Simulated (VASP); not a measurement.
A run of VASP 6.6.1 is set up as follows.

Contents of POSCAR:

```
BaOsF3
1.0
    4.0750628200      0.0000000000      0.0000000000
    0.0000000000      4.0750628200      0.0000000000
    0.0000000000      0.0000000000      4.0750628200
Os Ba F
1 1 3
Direct
    0.0000000000      0.0000000000      0.0000000000
    0.5000000000      0.5000000000      0.5000000000
    0.5000000000      0.0000000000      0.0000000000
    0.0000000000      0.5000000000      0.0000000000
    0.0000000000      0.0000000000      0.5000000000
```

File INCAR.step1:

```
SYSTEM = BaOsF3
PREC = Accurate
ENCUT = 520
ISMEAR = 0
SIGMA = 0.0264
LREAL = .FALSE.
LASPH = .TRUE.
NELM = 100
NBANDS = 28
GGA = PE
ALGO = Normal
EDIFF = 1E-4
LWAVE = .TRUE.
LCHARG = .FALSE.
```

The input INCAR.step2:

```
SYSTEM = BaOsF3
PREC = Accurate
ENCUT = 520
EDIFF = 1E-6
ISMEAR = 0
SIGMA = 0.0264
LREAL = .FALSE.
LASPH = .TRUE.
NELM = 100
ALGO = Normal
ISIF = 2
LWAVE = .FALSE.
LCHARG = .TRUE.
METAGGA = R2SCAN
LMIXTAU = .TRUE.
LELF = .TRUE.
LVHAR = .TRUE.
NBANDS = 28
ISTART = 1
```

The input KPOINTS:

```
Automatic mesh
0
G
  5 5 5
  0 0 0
```

Potentials or basis: VASP PAW PBE potentials, release 64 (Os, Ba_sv, F).

Command:

```sh
$ cat potpaw_PBE.64/Os/POTCAR potpaw_PBE.64/Ba_sv/POTCAR potpaw_PBE.64/F/POTCAR > POTCAR
$ cp INCAR.step1 INCAR
$ mpirun -np 1 vasp_std > vasp.out
$ cp INCAR.step2 INCAR
$ mpirun -np 1 vasp_std > vasp.out
```

(1) Estimate the pressure.

(2) Estimate the band gap on the k mesh.

## Answers

(1) 30.4 GPa.

(2) none (metal or under the smearing width).

Caveat: the pressure on the cell as given is tens of GPa; the PAW data sets were made with another functional, which shifts forces and pressure a little; an odd number of electrons without spin polarisation forces a metal; a magnetic or distorted state may lie lower.

The r2SCAN single point behind this (5 atoms in its input) took 60 s of wall time on one MPI rank of Intel Xeon Platinum 8259CL (Skylake/Cascade Lake). The host was shared with other jobs.
